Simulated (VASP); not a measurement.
Output of a VASP run:

**OSZICAR**
```
       N       E                     dE             d eps       ncg     rms          rms(c)
DAV:   1    -0.302173071071E+02   -0.30217E+02   -0.32180E-05   569   0.666E-02    0.365E-03
DAV:   2    -0.302173050995E+02    0.20076E-05   -0.61736E-06   509   0.233E-02    0.248E-03
DAV:   3    -0.302173028347E+02    0.22648E-05   -0.16799E-06   530   0.150E-02    0.589E-04
DAV:   4    -0.302173025821E+02    0.25254E-06   -0.11198E-06   537   0.719E-03
   1 F= -.30217303E+02 E0= -.30217303E+02  d E =-.523011E-16
```

OUTCAR:
```
------------------------ aborting loop because EDIFF is reached ----------------------------------------
  FORCE on cell =-STRESS in cart. coord.  units (eV):
  Direction    XX          YY          ZZ          XY          YZ          ZX
  --------------------------------------------------------------------------------------
  Total       -1.2042786     -1.2042786     -0.4773545      0.0000000      0.0000000      0.0000000
  in kB       -5.6507706     -5.6507706     -2.2398645      0.0000000      0.0000000      0.0000000
  external PRESSURE =      -4.5138019 kB  Pullay stress =       0.0000000 kB
  volume of cell :      341.45
      direct lattice vectors                 reciprocal lattice vectors
     3.412862824  0.000000000  0.000000000     0.293009140  0.000000000  0.000000000
     0.000000000  3.412862824  0.000000000     0.000000000  0.293009140  0.000000000
     0.000000000  0.000000000 29.315156664     0.000000000  0.000000000  0.034112047
 POSITION                                       TOTAL-FORCE (eV/Angst)
 -----------------------------------------------------------------------------------
      0.00000      1.70643      8.63421         0.000000      0.000000      0.013066
      1.70643      0.00000     11.03640        -0.000000      0.000000     -0.009386
      0.00000      1.70643     13.44975        -0.000000      0.000000     -0.002637
      1.70643      0.00000     15.86541         0.000000      0.000000      0.002637
      0.00000      1.70643     18.27876        -0.000000      0.000000      0.009386
      1.70643      0.00000     20.68095        -0.000000      0.000000     -0.013066
      0.00000      1.70643     11.03629        -0.000000      0.000000      0.000707
      1.70643      0.00000      8.61585        -0.000000      0.000000     -0.011911
      0.00000      1.70643     15.86417        -0.000000     -0.000000      0.001740
      1.70643      0.00000     13.45098        -0.000000      0.000000     -0.001740
      0.00000      1.70643     20.69931        -0.000000     -0.000000      0.011911
      1.70643      0.00000     18.27887        -0.000000     -0.000000     -0.000707
 -----------------------------------------------------------------------------------
    total drift:                                0.000000      0.000000      0.000000
  FREE ENERGIE OF THE ION-ELECTRON SYSTEM (eV)
  ---------------------------------------------------
  free  energy   TOTEN  =       -30.2173025821 eV

  energy  without entropy=      -30.2173025821  energy(sigma->0) =      -30.21730258

 total charge

# of ion       s       p       d       tot
------------------------------------------
    1        0.057   5.981   0.000   6.038
    2        0.061   5.987   0.000   6.049
    3        0.061   5.987   0.000   6.048
    4        0.061   5.987   0.000   6.048
    5        0.061   5.987   0.000   6.049
    6        0.057   5.981   0.000   6.038
    7        0.517   0.001   0.000   0.518
    8        0.508   0.000   0.000   0.508
    9        0.517   0.000   0.000   0.518
   10        0.517   0.000   0.000   0.518
   11        0.508   0.000   0.000   0.508
   12        0.517   0.001   0.000   0.518
--------------------------------------------------
tot          3.443  35.914   0.000  39.358
```
(Selected blocks of OUTCAR.)

### POSCAR
```
NaH(100) slab
1
    3.4128628243     0.0000000000     0.0000000000
    0.0000000000     3.4128628243     0.0000000000
    0.0000000000     0.0000000000    29.3151566640
Na H
6 6
Direct
  0.0000000000   0.5000000000   0.2945305452
  0.5000000000   0.0000000000   0.3764741195
  0.0000000000   0.5000000000   0.4587983417
  0.5000000000   0.0000000000   0.5412016583
  0.0000000000   0.5000000000   0.6235258805
  0.5000000000   0.0000000000   0.7054694548
  0.0000000000   0.5000000000   0.3764704185
  0.5000000000   0.0000000000   0.2939042428
  0.0000000000   0.5000000000   0.5411594753
  0.5000000000   0.0000000000   0.4588405247
  0.0000000000   0.5000000000   0.7060957572
  0.5000000000   0.0000000000   0.6235295815
```

Q: Write an INCAR and KPOINTS that could have produced this output.

A: One answer among several that fit: the input of the run itself, PBE GGA, plane waves, VASP's PBE PAW potentials (set 64).

KPOINTS:
```
Automatic mesh
0
Gamma
6 6 1
0 0 0
```

**INCAR**
```
SYSTEM=NaH(100) slab
PREC=Normal; ENCUT=400; LREAL=.FALSE.
LASPH=.TRUE.
EDIFF=1E-6; NELM=100; NELMIN=4
ALGO=Normal
ISMEAR=0; SIGMA=0.05
GGA=PE
LWAVE=.FALSE.; LCHARG=.FALSE.; LORBIT=11
LVHAR=.TRUE.
DIPOL=0.5 0.5 0.5
LDIPOL=.TRUE.; IDIPOL=3
```

POTCAR, in this order: Na_pv H (PBE.64 set). Program: vasp_std. Read from the step before: WAVECAR.

The cell is a thin slab with vacuum, built from NaH (rock salt): (100) face.
